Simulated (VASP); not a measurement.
Level of theory: PBE GGA, VASP's PBE PAW potentials (set 64) (plane waves; VASP).

Input for VASP

File POSCAR:
```
HgS
1
    0.0000000000     3.0007594849     3.0007594849
    3.0007594849    -0.0000000000     3.0007594849
    3.0007594849     3.0007594849     0.0000000000
Hg S
1 1
Direct
  0.0000000000   0.0000000000   0.0000000000
  0.7500000000   0.7500000000   0.7500000000
```

### INCAR
```
SYSTEM  =  HgS
PREC  =  Accurate; ENCUT  =  480; LREAL  =  .FALSE.
LASPH  =  .TRUE.
EDIFF  =  1E-6; NELM  =  100; ALGO  =  Normal
LMAXMIX  =  6
ISMEAR  =  1; SIGMA  =  0.1
GGA  =  PE
IBRION  =  2; NSW  =  60; ISIF  =  3
EDIFFG  =  -0.01
LWAVE  =  .FALSE.; LCHARG  =  .FALSE.
```

**KPOINTS**
```
kpoints
0
G
 10 10 10
```

POTCAR, in this order: Hg S (PBE.64 set). Program: vasp_std.

Output

### OSZICAR
```
       N       E                     dE             d eps       ncg     rms          rms(c)
DAV:   1     0.105499594152E+03    0.10550E+03   -0.84702E+03  1270   0.116E+03
DAV:   2    -0.169968968520E+00   -0.10567E+03   -0.99994E+02  1352   0.270E+02
DAV:   3    -0.496564274765E+01   -0.47957E+01   -0.47678E+01  1502   0.591E+01
DAV:   4    -0.500420501218E+01   -0.38562E-01   -0.38554E-01  1357   0.550E+00
DAV:   5    -0.500480812926E+01   -0.60312E-03   -0.60311E-03  1492   0.681E-01    0.924E+00
DAV:   6    -0.456270980805E+01    0.44210E+00   -0.94321E-01  1823   0.149E+01    0.718E+00
DAV:   7    -0.455772909505E+01    0.49807E-02   -0.17279E-01  1267   0.341E+00    0.346E+00
DAV:   8    -0.455594180316E+01    0.17873E-02   -0.18855E-02  1332   0.200E+00    0.270E-01
DAV:   9    -0.455554432891E+01    0.39747E-03   -0.30503E-03  1422   0.917E-01    0.882E-02
DAV:  10    -0.455558006474E+01   -0.35736E-04   -0.28009E-04  1302   0.205E-01    0.742E-02
DAV:  11    -0.455558495009E+01   -0.48854E-05   -0.21402E-05  1397   0.378E-02    0.774E-02
DAV:  12    -0.455558516077E+01   -0.21068E-06   -0.59598E-07   801   0.604E-03
   1 F= -.45555852E+01 E0= -.45556480E+01  d E =-.455559E+01
```

**OUTCAR**
```
------------------------ aborting loop because EDIFF is reached ----------------------------------------
  FORCE on cell =-STRESS in cart. coord.  units (eV):
  Direction    XX          YY          ZZ          XY          YZ          ZX
  --------------------------------------------------------------------------------------
  Total        0.0154183      0.0154183      0.0154183      0.0000000     -0.0000000      0.0000000
  in kB        0.4571126      0.4571126      0.4571126      0.0000000     -0.0000000      0.0000000
  external PRESSURE =       0.4571126 kB  Pullay stress =       0.0000000 kB
  volume of cell :       54.04
      direct lattice vectors                 reciprocal lattice vectors
     0.000000000  3.000759485  3.000759485    -0.166624484  0.166624484  0.166624484
     3.000759485  0.000000000  3.000759485     0.166624484 -0.166624484  0.166624484
     3.000759485  3.000759485  0.000000000     0.166624484  0.166624484 -0.166624484
  FREE ENERGIE OF THE ION-ELECTRON SYSTEM (eV)
  ---------------------------------------------------
  free  energy   TOTEN  =        -4.5555851608 eV

  energy  without entropy=       -4.5557736773  energy(sigma->0) =       -4.55564800

 reached required accuracy - stopping structural energy minimisation
```
(Selected blocks of OUTCAR.)

The compound is HgS in the zinc blende structure, metacinnabar; cinnabar is the stable form. It was relaxed first, which changed the volume by +8 %. The start is the result of an earlier pass.
